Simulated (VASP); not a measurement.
All values below come from PBE GGA, VASP's PBE PAW potentials (set 64) (plane waves; VASP 6.6.1).

VASP input:

**POSCAR**
```
Cs
1
   -1.9299021127     1.9299021127     1.9299021127
    1.9299021127    -1.9299021127     1.9299021127
    1.9299021127     1.9299021127    -1.9299021127
Cs
1
Direct
  0.0000000000   0.0000000000   0.0000000000
```

INCAR:
```
ALGO = Normal
EDIFF = 1E-6
EDIFFG = -0.02
ENCUT = 500
GGA = PE
IBRION = 2
ISIF = 3
ISMEAR = 1
LASPH = T
LCHARG = F
LMAXMIX = 4
LREAL = F
LWAVE = F
NELM = 100
NSW = 40
PREC = Accurate
PSTRESS = 200
SIGMA = 0.1
SYSTEM = Cs
```

**KPOINTS**
```
Automatic
0
gamma
  13 13 13
0 0 0
```

POTCAR, in this order: Cs_sv (PBE.64 set). Program: vasp_std.

Unless said otherwise, spin-orbit coupling is left out, though it shifts the bands of the heavy elements here.

### Question
What does the run give for the energy per atom (σ→0), volume per atom, band gap (on the k-mesh)?

### Answer

```yaml
energy per atom (σ→0): 1.044 eV/atom
band gap (on the k-mesh): none (metal, semimetal or under 0.01 eV)
volume_per_atom: 28.91 Å³/atom
```

File OSZICAR:
```
...
DAV:   6     0.103259776792E+01   -0.24226E-06   -0.59697E-08   736   0.211E-03
   2 F= 0.46530807E+01 E0= 0.46533045E+01  d E =-.117222E-03
       N       E                     dE             d eps       ncg     rms          rms(c)
DAV:   1     0.104340332240E+01    0.10805E-01   -0.11341E-02  1352   0.716E-01    0.969E-02
DAV:   2     0.104380704592E+01    0.40372E-03   -0.52802E-04  1400   0.153E-01    0.446E-02
DAV:   3     0.104392111162E+01    0.11407E-03   -0.41423E-04  1464   0.130E-01    0.884E-03
DAV:   4     0.104392015540E+01   -0.95623E-06   -0.13503E-06  1432   0.113E-02
   3 F= 0.46530293E+01 E0= 0.46532902E+01  d E =-.168624E-03
```

The compound is Cs in the bcc structure. This run relaxes it under an external pressure of 20 GPa, where bcc is a hypothetical phase: real Cs has left it at far lower pressure. The F and E0 on the log's ionic-step lines include the pressure–volume term, which the energy per atom above leaves out. Symmetry was kept, so distortions that lower it aren't found.
